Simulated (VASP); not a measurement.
Computed with PBEsol GGA, VASP's PBE PAW potentials (set 64) (plane waves; VASP).

VASP input:

File KPOINTS:
```
Regular mesh
0
G
  10 10 10
```

**POSCAR**
```
HgSe
1
    0.0000000000     3.1024123480     3.1024123480
    3.0716953941     0.0000000000     3.1024123480
    3.0716953941     3.1024123480     0.0000000000
Hg Se
1 1
Direct
  0.0000000000   0.0000000000   0.0000000000
  0.2500000000   0.2500000000   0.2500000000
```

INCAR:
```
! general
SYSTEM   =  HgSe
PREC     =  Accurate
ENCUT    =  480   ! plane-wave cut-off (eV)
LREAL    =  F
LASPH    =  T

! electronic loop
EDIFF    =  1E-7
NELM     =  100   ! most electronic steps
ALGO     =  Normal
LMAXMIX  =  6

! smearing
ISMEAR   =  1   ! Methfessel-Paxton
SIGMA    =  0.1

! functional
GGA      =  PS

! ions
IBRION   =  2
NSW      =  30
ISIF     =  2   ! forces and stress, cell fixed
EDIFFG   =  -0.01

! output
LWAVE    =  F
LCHARG   =  F
```

POTCAR, in this order: Hg Se (PBE.64 set). Program: vasp_std.

What VASP printed:

File OSZICAR:
```
       N       E                     dE             d eps       ncg     rms          rms(c)
DAV:   1     0.107300140766E+03    0.10730E+03   -0.82731E+03  2692   0.115E+03
DAV:   2    -0.570440822132E+00   -0.10787E+03   -0.10208E+03  2977   0.272E+02
DAV:   3    -0.509262490236E+01   -0.45222E+01   -0.44897E+01  3207   0.572E+01
DAV:   4    -0.511654787041E+01   -0.23923E-01   -0.23919E-01  2867   0.426E+00
DAV:   5    -0.511668224104E+01   -0.13437E-03   -0.13437E-03  3162   0.301E-01    0.733E+00
DAV:   6    -0.482102005424E+01    0.29566E+00   -0.63662E-01  3554   0.124E+01    0.576E+00
DAV:   7    -0.480973389128E+01    0.11286E-01   -0.12533E-01  2897   0.294E+00    0.266E+00
DAV:   8    -0.480739478646E+01    0.23391E-02   -0.15981E-02  2812   0.183E+00    0.205E-01
DAV:   9    -0.480709204018E+01    0.30275E-03   -0.21888E-03  3142   0.745E-01    0.650E-02
DAV:  10    -0.480708141134E+01    0.10629E-04   -0.16635E-04  2792   0.170E-01    0.303E-02
DAV:  11    -0.480708788117E+01   -0.64698E-05   -0.39924E-05  2832   0.784E-02    0.177E-02
DAV:  12    -0.480708704777E+01    0.83340E-06   -0.57561E-06  2860   0.326E-02    0.616E-03
DAV:  13    -0.480708711871E+01   -0.70940E-07   -0.73016E-07  2772   0.636E-03
   1 F= -.48070871E+01 E0= -.48071536E+01  d E =-.480709E+01
```

File OUTCAR:
```
------------------------ aborting loop because EDIFF is reached ----------------------------------------
  FORCE on cell =-STRESS in cart. coord.  units (eV):
  Direction    XX          YY          ZZ          XY          YZ          ZX
  --------------------------------------------------------------------------------------
  Total       -0.3108543     -0.3670415     -0.3670415      0.0000000      0.0000000     -0.0000000
  in kB       -8.4228722     -9.9453167     -9.9453167      0.0000000      0.0000000     -0.0000000
  external PRESSURE =      -9.4378352 kB  Pullay stress =       0.0000000 kB
  volume of cell :       59.13
      direct lattice vectors                 reciprocal lattice vectors
     0.000000000  3.102412348  3.102412348    -0.162776557  0.161164908  0.161164908
     3.071695394  0.000000000  3.102412348     0.162776557 -0.161164908  0.161164908
     3.071695394  3.102412348  0.000000000     0.162776557  0.161164908 -0.161164908
  FREE ENERGIE OF THE ION-ELECTRON SYSTEM (eV)
  ---------------------------------------------------
  free  energy   TOTEN  =        -4.8070871187 eV

  energy  without entropy=       -4.8072864862  energy(sigma->0) =       -4.80715357

 reached required accuracy - stopping structural energy minimisation
```
(Selected blocks of OUTCAR.)

The compound is HgSe in the zinc blende structure. This cell was strained or had an atom moved on purpose.
